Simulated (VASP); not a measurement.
Data:

```xyz
4
Lattice="3.1222 0.0000 0.0000 -1.5611 2.7039 0.0000 0.0000 0.0000 5.9664" Properties=species:S:1:pos:R:3 pbc="T T T"
W      0.0000     1.8026     0.1294
W      1.5611     0.9013     3.1125
C      0.0000     1.8026     2.1080
C      1.5611     0.9013     5.0912
```

Calculation: r2SCAN meta-GGA, VASP's PBE PAW potentials (set 64) (plane waves; VASP). Settings: 520 eV cut-off, 13×13×6 Γ-centred mesh, tetrahedra with Blöchl corrections, potentials W_sv C.

Unless said otherwise, spin-orbit coupling is left out, though it shifts the bands of the heavy elements here.

**Question.** Tabulate the total density of states (states/eV per cell) against energy (eV; zero at the valence-band maximum or, without a gap, the Fermi level).

**Answer.** 
(E (eV), DOS (states/eV)): (-9.91, 0.00); (-9.57, 0.00); (-9.23, 0.00); (-8.90, 0.00); (-8.56, 0.00); (-8.22, 0.00); (-7.89, 0.00); (-7.55, 0.00); (-7.21, 0.00); (-6.88, 1.24); (-6.43, 6.08); (-6.09, 2.39); (-5.76, 0.56); (-5.42, 0.67); (-5.08, 3.23); (-4.75, 5.54); (-4.41, 2.69); (-4.07, 3.65); (-3.74, 2.68); (-3.40, 2.38); (-3.06, 1.52); (-2.73, 0.53); (-2.39, 0.17); (-2.06, 0.09); (-1.72, 1.92); (-1.38, 3.73); (-1.04, 3.05); (-0.71, 1.62); (-0.37, 0.90); (-0.04, 0.83); (0.41, 1.54); (0.75, 2.37); (1.09, 2.25); (1.42, 3.91); (1.76, 2.51); (2.10, 1.99); (2.43, 2.99); (2.77, 1.42); (3.10, 1.90); (3.44, 1.26)
Within 2 eV below the Fermi level the largest weight inside VASP's projection spheres is W d.

The structure was generated: WC was put into the wurtzite type (P6_3mc), which need not be its known phase. It was relaxed first, which changed the volume by -39 %.
